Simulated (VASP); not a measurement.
```yaml
crystal:
  lattice:
    - [2.68708, 0.00000, 0.00000]
    - [0.00000, 2.68708, 0.00000]
    - [0.00000, 0.00000, 3.68130]
  atoms:
    - { symbol: Fe, position: [0.00000, 0.00000, 0.00000] }
    - { symbol: Pt, position: [0.50000, 0.50000, 0.50000] }
```

Method: PBE GGA, VASP's PBE PAW potentials (set 64) (plane waves; VASP). Numerical set-up: 300 eV cut-off, 12×12×9 Γ-centred mesh, Gaussian smearing of 0.10 eV, potentials Fe Pt.

At this cut-off the stress carries a Pulay error, which pulls relaxed volumes low. The run has a spin-polarised start. Unless said otherwise, spin-orbit coupling is left out, though it shifts the bands of the heavy elements here.

Q: Estimate the cell moment, energy per atom (σ→0), pressure, band gap (on the k-mesh) with the smallest direct gap where there is one.

A: 
The band gap (on the k-mesh) is none (metal, semimetal or under 0.01 eV). The cell moment comes out as 3.21 μB, the energy per atom (σ→0) comes out as -7.382 eV/atom and the pressure comes out as 11.49 GPa.

Q: Give the moment on each site (PAW-sphere projection).

A: 
```tsv
site	moment (μB)
Fe1	2.86
Pt2	0.32
```

Total energies compare only between runs with the same potentials, cut-off and functional.

The structure comes from a computed database's FePt entry; how it stands against other phases isn't given here. The cell was rescaled from that entry and not relaxed at this level, so the positive pressure is that of a compressed cell, not of FePt at equilibrium.
